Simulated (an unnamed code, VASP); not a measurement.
# Cross-check of ZnP2O6 (phosphate glass) between VASP and the unnamed code

Aim: how closely do two programs agree when they are given the same cell, functional and k mesh? Of the first pair: The structure shown is the start of the unnamed-code relaxation below; VASP solves that cell, so the two are compared at the walk's first step.

Program: the unnamed code. Level of theory: plane waves, with VASP 6.6.1 beside it; PBE. Results are calculated unless marked as measured.

**1. The structure**

The cell holds 36 atoms: 8 P, 4 Zn and 24 O. Its edges and angles: a = 7.653 Å, b = 7.653 Å, c = 7.653 Å, α = 90.0°, β = 90.0°, γ = 90.0°. As first built, before any earlier steps moved the atoms or strained the cell (in the runner's words): kind phosphate glass; units_of_the_quenched_model {'P2O5': 4, 'ZnO': 4}; melt_K 2600; rate_K_ps 10; atoms 36.

**2. The unnamed code: relaxation, PBE**

The unnamed code runs on its PAW soft_1 files.

The two programs are compared at the cell with which this relaxation starts, whose forces are those of its first step.

Contents of input.yaml:

```yaml
crystal:
  lattice:
    - [7.6532313482, 0.0, 0.0]
    - [0.0, 7.6532313482, 0.0]
    - [0.0, 0.0, 7.6532313482]
  atoms:
    - { symbol: P, position: [0.256473, 0.801899, 0.567729] }
    - { symbol: P, position: [0.42811, 0.681919, 0.915898] }
    - { symbol: P, position: [0.651919, 0.002622, 0.009217] }
    - { symbol: P, position: [0.006703, 0.375855, 0.821173] }
    - { symbol: P, position: [0.847431, 0.853746, 0.573109] }
    - { symbol: P, position: [0.604553, 0.338776, 0.781521] }
    - { symbol: P, position: [0.143783, 0.155738, 0.124295] }
    - { symbol: P, position: [0.784144, 0.577754, 0.283261] }
    - { symbol: Zn, position: [0.335169, 0.493937, 0.266842] }
    - { symbol: Zn, position: [0.50123, 0.155888, 0.393829] }
    - { symbol: Zn, position: [0.950304, 0.212178, 0.480467] }
    - { symbol: Zn, position: [0.028577, 0.751345, 0.980293] }
    - { symbol: O, position: [0.336728, 0.747194, 0.748274] }
    - { symbol: O, position: [0.507992, 0.496148, 0.873176] }
    - { symbol: O, position: [0.61532, 0.074807, 0.186155] }
    - { symbol: O, position: [0.552395, 0.82549, 0.977427] }
    - { symbol: O, position: [0.254649, 0.653526, 0.441314] }
    - { symbol: O, position: [0.596216, 0.529717, 0.265385] }
    - { symbol: O, position: [0.29188, 0.644206, 0.051081] }
    - { symbol: O, position: [0.889687, 0.44188, 0.38598] }
    - { symbol: O, position: [0.545888, 0.321431, 0.596242] }
    - { symbol: O, position: [0.294625, 0.257745, 0.207514] }
    - { symbol: O, position: [0.021382, 0.096727, 0.267504] }
    - { symbol: O, position: [0.839615, 0.962491, 0.976735] }
    - { symbol: O, position: [0.366156, 0.952006, 0.495848] }
    - { symbol: O, position: [0.06047, 0.560868, 0.805767] }
    - { symbol: O, position: [0.201264, 0.00384, 0.018601] }
    - { symbol: O, position: [0.86258, 0.607768, 0.107725] }
    - { symbol: O, position: [0.805984, 0.354287, 0.79195] }
    - { symbol: O, position: [0.092718, 0.265598, 0.687199] }
    - { symbol: O, position: [0.589341, 0.159911, 0.88765] }
    - { symbol: O, position: [0.789375, 0.039964, 0.557311] }
    - { symbol: O, position: [0.055562, 0.295305, 0.003539] }
    - { symbol: O, position: [0.054703, 0.859134, 0.598163] }
    - { symbol: O, position: [0.746528, 0.747136, 0.694064] }
    - { symbol: O, position: [0.815651, 0.749418, 0.393216] }
  symmetry: { detect: false }
kpoints:
  mp_grid: { grid: [2, 2, 2] }
scf:
  occupations: { method: fermi_dirac, width: 0.05 }
hamiltonian:
  xc: pbe
  pseudopotentials: { kind: paw, paw: { folder: soft_1 } }
output:
  forces: true
  stress: true
relax:
  f_tol: 0.04
  max_steps: 160
  escape_saddle: false
  cell: { stress_tol: 0.4, fix: [] }
```

Command:

```bash
$ dft run input.yaml --threads 4 --pin off --max-ram 14336MiB --backend cpu --events-out ev --progress --plain --runs-dir out
```

Numbers of over 12 decimals in the logs are rounded to 6 here.

Log:

```text
Engine: dft, aarch64-unknown-linux-gnu
Pseudopotentials: kind: paw
Pseudopotential: P, paw, valence charge 5, recommended cutoff 420 eV (normal), soft_1/P.paw
Pseudopotential: Zn, paw, valence charge 12, recommended cutoff 420 eV (normal), soft_1/Zn.paw
Pseudopotential: O, paw, valence charge 6, recommended cutoff 420 eV (normal), soft_1/O.paw
Functional definition: PBE
  parameter kappa = 0.804
  parameter beta = 0.066725
  exchange = pbe_x(kappa = kappa, mu = beta*pi^2/3)
  correlation = pbe_c(beta = beta)
Crystal: 36 atoms, lattice volume = 448.265 Å³
Basis set: ecut = 420 eV, 8733 PW (Γ), exchange–correlation on 108×108×108 points (8 copies of the dense FFT grid, shifted against one another)
Bands: 152, of which v1, the nominal top of the filled ones, is band 116 counted from 1 (115 counted from 0)
Symmetry: 1 space group operations
k-points: 8
Non-local potential: P, projectors of the file, l = 0: 2, l = 1: 2, l = 2: 1
Non-local potential: Zn, projectors of the file, l = 0: 2, l = 1: 2, l = 2: 3, l = 3: 1
Non-local potential: O, projectors of the file, l = 0: 2, l = 1: 2, l = 2: 1
PAW form: soft (Blöchl's): semilocal exchange-correlation on the pseudo side does not see the compensation charge
PAW one-centre angular grid: P, 110 points (default); XC on 64 Gauss nodes
PAW one-centre angular grid: Zn, 590 points (default); XC on 64 Gauss nodes
PAW one-centre angular grid: O, 110 points (default); XC on 64 Gauss nodes
Initial density: superposition of atomic densities (chi_scale 0.1, normalization cell, long waves kept (reshape's long-wave potential 0.73 eV rms))
Initial wavefunctions: pseudopotential atomic-orbital guess
Functional: x = pbe(κ = 0.804, μ = 0.219515), c = pbe(β = 0.066725)
SCF iter   1: F=—  HF=-32970.043243 eV  |F-HF|=—  |Δ(HF+E_count)|=         —  Δρ=1.35e-1  dr2=7.47e1  ethr=3.10e-3  ⟨swp⟩=7.0  Hψ=6220  notcnv=0  defer=95
preconditioner: auto → Resta (q_TF=auto, 2.445 Å⁻¹)  ε∞=3.4  [insulator: Δε(μ)=2.882 eV  Ē_g=17.308 eV  σ=0.050 eV  W_gap=1.00  n_scr=92 (ndim 8)  ℏωp=26.7 eV  f_vac=0.069  D(μ)=0.00/eV (n_scr^D=0)  ε∞_Penn≈3.4]
SCF iter   2: F=—  HF=-32948.617437 eV  |F-HF|=—  |Δ(HF+E_count)|=    2.14e1  Δρ=4.18e-2  dr2=7.15e0  ethr=3.10e-3  ⟨swp⟩=4.0  Hψ=2433  notcnv=0  defer=246
SCF iter   3: F=—  HF=-32946.463505 eV  |F-HF|=—  |Δ(HF+E_count)|=    2.15e0  Δρ=2.11e-2  dr2=2.01e0  ethr=3.08e-3  ⟨swp⟩=3.2  Hψ=2070  notcnv=0  defer=251
SCF iter   4: F=—  HF=-32946.145066 eV  |F-HF|=—  |Δ(HF+E_count)|=   3.18e-1  Δρ=1.16e-2  dr2=3.57e-1  ethr=8.68e-4  ⟨swp⟩=5.9  Hψ=2297  notcnv=0  defer=249
SCF iter   5: F=—  HF=-32946.088180 eV  |F-HF|=—  |Δ(HF+E_count)|=   5.69e-2  Δρ=3.06e-3  dr2=3.83e-2  ethr=1.54e-4  ⟨swp⟩=3.9  Hψ=2432  notcnv=0  defer=247
SCF iter   6: F=—  HF=-32946.097387 eV  |F-HF|=—  |Δ(HF+E_count)|=   9.21e-3  Δρ=2.26e-3  dr2=1.69e-2  ethr=1.65e-5  ⟨swp⟩=2.4  Hψ=2106  notcnv=0  defer=247
SCF iter   7: F=—  HF=-32946.094108 eV  |F-HF|=—  |Δ(HF+E_count)|=   3.28e-3  Δρ=5.86e-4  dr2=1.23e-3  ethr=7.29e-6  ⟨swp⟩=2.0  Hψ=1882  notcnv=0  defer=247
SCF iter   8: F=—  HF=-32946.095145 eV  |F-HF|=—  |Δ(HF+E_count)|=   1.04e-3  Δρ=3.45e-4  dr2=3.48e-4  ethr=5.30e-7  ⟨swp⟩=3.0  Hψ=2165  notcnv=0  defer=247
SCF iter   9: F=—  HF=-32946.095134 eV  |F-HF|=—  |Δ(HF+E_count)|=   1.10e-5  Δρ=1.51e-4  dr2=5.94e-5  ethr=1.50e-7  ⟨swp⟩=2.1  Hψ=1730  notcnv=0  defer=247
SCF iter  10: F=—  HF=-32946.095561 eV  |F-HF|=—  |Δ(HF+E_count)|=   4.27e-4  Δρ=4.06e-5  dr2=6.25e-6  ethr=2.56e-8  ⟨swp⟩=3.1  Hψ=2325  notcnv=0  defer=247
SCF iter  11: F=—  HF=-32946.095564 eV  |F-HF|=—  |Δ(HF+E_count)|=   2.92e-6  Δρ=2.18e-5  dr2=1.51e-6  ethr=2.70e-9  ⟨swp⟩=2.5  Hψ=1960  notcnv=0  defer=247
SCF iter  12: F=—  HF=-32946.095565 eV  |F-HF|=—  |Δ(HF+E_count)|=   1.00e-6  Δρ=9.03e-6  dr2=3.08e-7  ethr=6.53e-10  ⟨swp⟩=3.0  Hψ=1998  notcnv=0  defer=247
SCF iter  13: F=-32946.095565 eV  HF=-32946.095566 eV  |F-HF|=2.57e-8  |Δ(HF+E_count)|=   2.31e-7  Δρ=4.94e-6  dr2=7.57e-8  ethr=4.31e-11  ⟨swp⟩=6.0  Hψ=4627  notcnv=0
SCF 1 converged in 13 iterations: F = -32946.095565 eV  dr2 = 7.57e-8
  greatest PAW one-centre occupation: 0.991 electrons in one spin orbital (limit 2), on the Zn atom at site 11 (counted from 0), in its partial waves of l = 2
relax step   1: F+E_penalty+E_count = -32946.09556549 eV  Δ(F+E_penalty+E_count) = +0.000e0 eV  max|allowed force component| = 3.873e0 eV/Å  Δτ_max = 0.0000 Å  P = +4.188 GPa  Ω = 448.265 Å³  (13 SCF iters, dr2 threshold 1.00e-7 eV, accepted)
[...]
relax step  82: F+E_penalty+E_count = -32951.05460613 eV  Δ(F+E_penalty+E_count) = -3.843e-4 eV  max|allowed force component| = 2.565e-2 eV/Å  Δτ_max = 0.0057 Å  P = +0.024 GPa  Ω = 479.696 Å³  energy of the carried Pulay correction = -1.327e-2 eV  (6 SCF iters, dr2 threshold 1.41e-7 eV, accepted)
[...]
relax step  83: F+E_penalty+E_count = -32951.07265841 eV  Δ(F+E_penalty+E_count) = -1.805e-2 eV  max|allowed force component| = 2.573e-2 eV/Å  Δτ_max = 0.0000 Å  P = +0.045 GPa  Ω = 479.696 Å³  stress off target by 1.29e-1 GPa  SCF on the basis re-selected at this cell (its energy is not comparable with the rows above)  (5 SCF iters)
basis re-selected at this cell: Δ(F+E_penalty+E_count) = -1.805e-2 eV, ΔP = +0.020 GPa vs the last step (what re-selecting the basis moved, of the pressure what is left beyond the Pulay correction that the steps carried, after the strain that the cell walked since its last selection, with what the two solves' SCF thresholds leave and, on support functions, any second-order correction that the steps lacked; it is no m [...]
SCF converged after 5 iterations
Free energy (F): -32951.072658 eV
Harris-Foulkes:  -32951.072658 eV  (|F-HF|=1.09e-8)
Internal energy: -32951.072658 eV  (E = F + TS)
E sigma→0 (E₀):  -32951.072658 eV
Fermi energy:    5.241344 eV
--- Per-component energies (eV) ---
  E_band       = -931.492294
  E_kinetic    = 5283.709548
  E_local      = -21879.279614  (includes V_loc(G=0)·N_el)
  E_nonlocal   = 4801.383072
  E_hartree    = 8288.152354
  E_xc         = -2622.178369
  E_vxc        = -2893.509751  (∫ρ·V_xc dr)
  E_paw        = -15986.900981  (= ΣΔE_a)
  E_vpaw       = -2820.119848  (= ΣTr[D̂ρ^β])
  E_aug_tail   = 0.017768  (compensation charges beyond the density's cutoff)
  E_ewald      = -10835.976436
  E_smearing   = -0.000000  (= −TS)
  E_closure    = -0.000000  (closes the sum)
  Σ components = -32951.072658   (vs F -32951.072658, Δ=0.00e0)
--- Forces (eV/Å), atoms counted from 1 ---
  atom   1  P      0.00854885    -0.01265363     0.00603444
  atom   2  P      0.00790681    -0.00517556    -0.00693794
  atom   3  P     -0.01044572     0.00007814    -0.00245760
  atom   4  P     -0.00068461     0.00128569     0.00436347
  atom   5  P     -0.00379477    -0.02572806    -0.00552524
  atom   6  P      0.00644236     0.01088181    -0.00712151
  atom   7  P      0.00996416    -0.00132015     0.00640427
  atom   8  P     -0.00644986    -0.01296624    -0.00374264
  atom   9  Zn     0.00080311     0.00513225     0.00609207
  atom  10  Zn     0.00207040    -0.00136741     0.00839094
  atom  11  Zn     0.00057350     0.00156031     0.00367855
  atom  12  Zn    -0.00042429    -0.00032173     0.00220776
  atom  13  O     -0.00625200    -0.00397665    -0.00224906
  atom  14  O      0.00415124    -0.00667116     0.00653494
  atom  15  O     -0.00126076    -0.00134732    -0.00338703
  atom  16  O      0.00380851     0.00789541    -0.00220955
  atom  17  O      0.00363962    -0.00201061    -0.01338949
  atom  18  O     -0.00315967    -0.00048791    -0.00036665
  atom  19  O     -0.01014440    -0.00168513     0.00878200
  atom  20  O     -0.00079055     0.00624912     0.00623790
  atom  21  O     -0.00789729     0.00109168    -0.00921084
  atom  22  O     -0.00473288     0.00108652    -0.00061215
  atom  23  O      0.00314550     0.00106190    -0.00762679
  atom  24  O      0.00903357    -0.00585297    -0.00635066
[...]
atom  29  O      0.00658858    -0.00269463    -0.00369415
  atom  30  O     -0.00487860    -0.00797944    -0.00410372
  atom  31  O     -0.00000533    -0.00337316     0.01145893
  atom  32  O     -0.00148734     0.02234845    -0.01342502
  atom  33  O     -0.00270464     0.00136125    -0.00121832
  atom  34  O      0.00032521     0.01166287     0.01103144
  atom  35  O     -0.00404875     0.00419495     0.02409199
  atom  36  O      0.00115964     0.00364081     0.00114319
  max |Σ_I F_I| component: 8.79e-6 eV/Å
--- Stress (GPa, compression-positive) ---
        0.124966      -0.007077      -0.024919
       -0.007078       0.025298      -0.026712
       -0.024918      -0.026715      -0.015810
  P = ⅓ Tr σ = 0.0448 GPa (0.448 kbar)
--- Relaxed structure (80 steps of the walk, 68 accepted, 3 SCFs on fresh bases) ---
  F+E_penalty+E_count = -32951.07265841 eV   max|allowed force component| = 2.573e-2 eV/Å   (the final SCF, on the basis selected at the relaxed cell)
  cell:  # Å, volume = 479.6961 Å³
    - [8.724599, -0.360404, -0.768508]
    - [-0.360404, 7.277577, -0.254988]
    - [-0.768508, -0.254988, 7.649491]
  atoms:
    - { symbol: P, position: [0.261958, 0.781643, 0.513056] }
    - { symbol: P, position: [0.460461, 0.640202, 0.834086] }
    - { symbol: P, position: [0.617611, 0.00638096, 0.020177] }
    - { symbol: P, position: [0.00124447, 0.394886, 0.860536] }
    - { symbol: P, position: [0.933055, 0.837777, 0.583795] }
    - { symbol: P, position: [0.644832, 0.303299, 0.781615] }
    - { symbol: P, position: [0.140770, 0.188128, 0.164249] }
    - { symbol: P, position: [0.730247, 0.571800, 0.304761] }
    - { symbol: Zn, position: [0.367252, 0.544323, 0.226234] }
    - { symbol: Zn, position: [0.469853, 0.115926, 0.369629] }
    - { symbol: Zn, position: [0.907074, 0.249452, 0.433752] }
    - { symbol: Zn, position: [-0.060363, 0.804082, 1.032947] }
    - { symbol: O, position: [0.352231, 0.639052, 0.647969] }
    - { symbol: O, position: [0.585623, 0.504051, 0.795643] }
    - { symbol: O, position: [0.520180, -0.011589, 0.159459] }
    - { symbol: O, position: [0.551919, 0.837485, 0.864169] }
    - { symbol: O, position: [0.215862, 0.664045, 0.340755] }
    - { symbol: O, position: [0.576141, 0.632839, 0.345085] }
    - { symbol: O, position: [0.377025, 0.578040, -0.026874] }
    - { symbol: O, position: [0.728692, 0.360345, 0.303660] }
    - { symbol: O, position: [0.615820, 0.229368, 0.592743] }
    - { symbol: O, position: [0.318875, 0.267123, 0.223523] }
    - { symbol: O, position: [0.047957, 0.295339, 0.272961] }
    - { symbol: O, position: [0.789931, 1.018487, 1.056823] }
    - { symbol: O, position: [0.366281, 0.958334, 0.523316] }
    - { symbol: O, position: [0.044546, 0.578323, 0.963443] }
    - { symbol: O, position: [0.124375, -0.020837, 0.153364] }
    - { symbol: O, position: [0.781011, 0.653969, 0.145684] }
    - { symbol: O, position: [0.817654, 0.331505, 0.876154] }
    - { symbol: O, position: [0.013349, 0.369477, 0.669201] }
    - { symbol: O, position: [0.558853, 0.182635, 0.905938] }
    - { symbol: O, position: [0.889735, -0.013754, 0.462318] }
    - { symbol: O, position: [0.094390, 0.240082, -0.042645] }
    - { symbol: O, position: [0.121263, 0.818954, 0.608132] }
    - { symbol: O, position: [0.897512, 0.854121, 0.766141] }
    - { symbol: O, position: [0.861886, 0.642959, 0.483656] }
```

The job ended after 15 min (4 threads of Arm Neoverse V1, shared host; peak memory 1.8 GiB).

**3. VASP: single point, PBE, start cell, pair 1**

The same cell, functional, mesh and smearing now go to VASP, with its own data sets.

Lines of VASP's logs that name or quote its potential files are left out.

Contents of INCAR:

```
SYSTEM = ZnP2O6
PREC = Accurate
ENCUT = 520
EDIFF = 1E-06
NELM = 120
ISMEAR = -1
SIGMA = 0.05
LREAL = Auto
ALGO = Normal
GGA = PE
NBANDS = 144
LORBIT = 11
LWAVE = .FALSE.
LCHARG = .FALSE.
ISIF = 2
LASPH = .TRUE.
GGA_COMPAT = .FALSE.
EFERMI = MIDGAP
KPAR = 4
```

Contents of POSCAR:

```
ZnP2O6
1.0
    7.6532310000      0.0000000000      0.0000000000
    0.0000000000      7.6532310000      0.0000000000
    0.0000000000      0.0000000000      7.6532310000
P Zn O
8 4 24
Direct
    0.2564729851      0.8018990933      0.5677289762
    0.4281100361      0.6819190483      0.9158980044
    0.6519190392      0.0026220298      0.0092170222
    0.0067030513      0.3758549820      0.8211730444
    0.8474309739      0.8537460845      0.5731090568
    0.6045530313      0.3387760019      0.7815210334
    0.1437830636      0.1557380144      0.1242949546
    0.7841439779      0.5777540231      0.2832610175
    0.3351690286      0.4939370052      0.2668420697
    0.5012300034      0.1558880164      0.3938289593
    0.9503039958      0.2121779677      0.4804670080
    0.0285769500      0.7513450202      0.9802930292
    0.3367279780      0.7471940936      0.7482740296
    0.5079919840      0.4961479668      0.8731760481
    0.6153199871      0.0748069671      0.1861549717
    0.5523950603      0.8254900447      0.9774270501
    0.2546490495      0.6535260728      0.4413140019
    0.5962160295      0.5297170568      0.2653850380
    0.2918799916      0.6442060876      0.0510810402
    0.8896869832      0.4418800373      0.3859799868
    0.5458880047      0.3214310400      0.5962420316
    0.2946249760      0.2577449969      0.2075140552
    0.0213819497      0.0967269902      0.2675040124
    0.8396150593      0.9624910054      0.9767350548
    0.3661560719      0.9520060220      0.4958479628
    0.0604700159      0.5608680830      0.8057670022
    0.2012640152      0.0038399468      0.0186010327
    0.8625800005      0.6077680133      0.1077249596
    0.8059840347      0.3542869672      0.7919500927
    0.0927179645      0.2655980200      0.6871990405
    0.5893410247      0.1599110232      0.8876500657
    0.7893749712      0.0399640361      0.5573110233
    0.0555620234      0.2953049503      0.0035390282
    0.0547030398      0.8591340050      0.5981630504
    0.7465279697      0.7471360789      0.6940639842
    0.8156510629      0.7494179909      0.3932160156
```

Contents of KPOINTS:

```
Automatic mesh
0
Gamma
2 2 2
0 0 0
```

The projector-augmented-wave data sets are P, Zn and O (PBE family, release 64).

Command:

```bash
$ mpirun -np 4 vasp_std
```

Log:

```text
[banner, memory and clock lines left out]
running    4 mpi-ranks, on    1 nodes
[...]
LDA part: xc-table for (Slater+PW92), standard interpolation
 POSCAR, INCAR and KPOINTS ok, starting setup
[...]
entering main loop
       N       E                     dE             d eps       ncg     rms          rms(c)
DAV:   1     0.295458452015E+04    0.29546E+04   -0.10840E+05  2304   0.174E+03
DAV:   2     0.184610921704E+03   -0.27700E+04   -0.26235E+04  2568   0.477E+02
DAV:   3    -0.248018347198E+03   -0.43263E+03   -0.42580E+03  2512   0.206E+02
DAV:   4    -0.270214183968E+03   -0.22196E+02   -0.21972E+02  2800   0.520E+01
[...]
DAV:  16    -0.232558067487E+03   -0.32669E-05   -0.11377E-04  2832   0.669E-02    0.167E-02
DAV:  17    -0.232558069171E+03   -0.16843E-05   -0.42223E-05  3312   0.575E-02    0.102E-02
DAV:  18    -0.232558069825E+03   -0.65358E-06   -0.89804E-06  2896   0.182E-02
   1 F= -.23255807E+03 E0= -.23255807E+03  d E =-.178487E-09
```

OUTCAR, selected parts (step 3):

```text
  Total        9.3404876      4.5322927     15.3670443      1.6678472     -0.9809225     -5.8847560
  in kB       33.3845606     16.1992185     54.9245439      5.9611819     -3.5059913    -21.0331623
  external PRESSURE =      34.8361077 kB  Pullay stress =       0.0000000 kB

 POSITION                                       TOTAL-FORCE (eV/Angst)
 -----------------------------------------------------------------------------------
      1.96285      6.13712      4.34496         0.051379      1.633171     -3.805670
      3.27642      5.21888      7.00958        -1.427567      0.163991      0.128341
      4.98929      0.02007      0.07054         3.144898      1.251694      1.757318
      0.05130      2.87650      6.28463         2.030081     -0.249403      0.181944
      6.48558      6.53392      4.38614        -1.240207     -2.361533     -1.603655
      4.62678      2.59273      5.98116         1.016304     -2.085641     -1.064036
      1.10040      1.19190      0.95126        -1.009037     -2.058852      1.335510
      6.00124      4.42168      2.16786         1.913927     -1.707931      2.133349
      2.56513      3.78021      2.04220         0.495964      0.951678      0.321878
      3.83603      1.19305      3.01406        -0.336630     -0.869330      0.244522
      7.27290      1.62385      3.67713         0.526482      1.063077     -1.060501
      0.21871      5.75022      7.50241        -0.635305      1.121246      0.500273
      2.57706      5.71845      5.72671         0.490450      0.001217      0.698966
      3.88778      3.79714      6.68262         0.973702     -0.421622      0.116891
[...]
-----------------------------------------------------------------------------------
    total drift:                               -0.008020      0.014699     -0.005964

  FREE ENERGIE OF THE ION-ELECTRON SYSTEM (eV)
  ---------------------------------------------------
  free  energy   TOTEN  =      -232.5580698246 eV

  energy  without entropy=     -232.5580698244  energy(sigma->0) =     -232.55806982

[... 3 further parts left out ...]
[key lines of the parts left out:]
E-fermi :   3.0550
```

The run ends at a pressure of 3.48 GPa, with forces up to 4.1 eV/Å.

**4. Differences**

Known differences besides the potentials themselves: the cutoff is 420 eV in the unnamed code and 520 eV in VASP (PREC = Accurate, projectors in real space). Total energies have different zeros and are not compared.

Forces on 10 of the 36 atoms, those with the largest forces and the largest differences (eV/Å; atoms numbered as in POSCAR):

```
atom         unnamed x, y, z            VASP x, y, z
  P1    0.033, 1.692, -3.873    0.051, 1.633, -3.806
  P3     3.203, 1.276, 1.732     3.145, 1.252, 1.757
  P5  -1.232, -2.368, -1.618  -1.240, -2.362, -1.604
  P6   0.988, -2.104, -1.094   1.016, -2.086, -1.064
  P7   -1.014, -2.095, 1.360   -1.009, -2.059, 1.336
  P8    1.943, -1.728, 2.195    1.914, -1.708, 2.133
 O18  -2.430, -0.329, -0.073  -2.262, -0.279, -0.053
 O22     2.031, 1.092, 1.029     1.909, 0.975, 0.950
 O28    0.787, 0.655, -1.899    0.696, 0.612, -1.736
 O31   -1.991, 1.151, -1.437   -1.932, 1.141, -1.410
```

The forces differ by 57 meV/Å r.m.s., which is 4.9 % of the r.m.s. force of 1.148 eV/Å (both taken over all components).

(Continued in part 2 of 2.)

[Lines on the potential files, build, host, timing and source positions are cut from VASP's logs without a mark.]

[Logs are printed without paths, hosts, clocks, repeated set-up lines and the standing remarks that a program may print on its own settings, such as how far it seeks lower states.]

[Hosts, paths, dates, database ids (printed as entryN), source tags and the programs' standing remarks are cut or masked in the printed files.]

[VASP runs that did not converge can be left out without a line of their own.]
